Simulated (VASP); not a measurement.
VASP input:

**POSCAR**
```
SrSe
1
    0.0000000000     3.1200000000     3.1200000000
    3.1200000000     0.0000000000     3.1200000000
    3.1200000000     3.1200000000     0.0000000000
Sr Se
1 1
Direct
  0.0000000000   0.0000000000   0.0000000000
  0.5000000000   0.5000000000   0.5000000000
```

### KPOINTS
```
Regular mesh
0
Gamma
 7 7 7
```

**INCAR**
```
SYSTEM = SrSe
PREC = Accurate
ENCUT = 400
EDIFF = 1E-6
NELM = 100
ALGO = Normal
LREAL = .FALSE.
LASPH = .TRUE.
ISMEAR = 0
SIGMA = 0.05
GGA = PE
LMAXMIX = 4
LWAVE = .FALSE.
LCHARG = .FALSE.
IBRION = 2
ISIF = 3
NSW = 60
EDIFFG = -0.01
```

POTCAR, in this order: Sr_sv Se (PBE.64 set). Program: vasp_std.

Task: Translate this PBE calculation to Quantum ESPRESSO's pw.x.

Result: One equivalent input (not run):
```
&CONTROL
  calculation = 'vc-relax'
  pseudo_dir = './pseudo'
  outdir = './out'
  tprnfor = .true.
  tstress = .true.
  nstep = 60
  forc_conv_thr = 0.00039
/
&SYSTEM
  ibrav = 0
  nat = 2
  ntyp = 2
  ecutwfc = 86
  occupations = 'smearing'
  smearing = 'gaussian'
  degauss = 0.003675
  input_dft = 'pbe'
/
&ELECTRONS
  conv_thr = 7.3e-08
  electron_maxstep = 100
/
&IONS
/
&CELL
/
ATOMIC_SPECIES
  Sr 87.620 Sr.upf
  Se 78.971 Se.upf
CELL_PARAMETERS angstrom
     0.0000000    3.1200000    3.1200000
     3.1200000    0.0000000    3.1200000
     3.1200000    3.1200000    0.0000000
ATOMIC_POSITIONS crystal
  Sr   0.0000000  0.0000000  0.0000000
  Se   0.5000000  0.5000000  0.5000000
K_POINTS automatic
  7 7 7 0 0 0
```
What does not carry over: the potentials are each code's own (VASP's PAW set, PseudoDojo norm-conserving files in pw.x), so ENCUT and ecutwfc are chosen apart and not converted; conv_thr bounds pw.x's estimated SCF error, while EDIFF bounds the energy change between steps; forc_conv_thr acts on force components and is met together with etot_conv_thr.

The compound is SrSe in the rock salt structure. This run relaxes it. Symmetry was kept, so distortions that lower it aren't found.
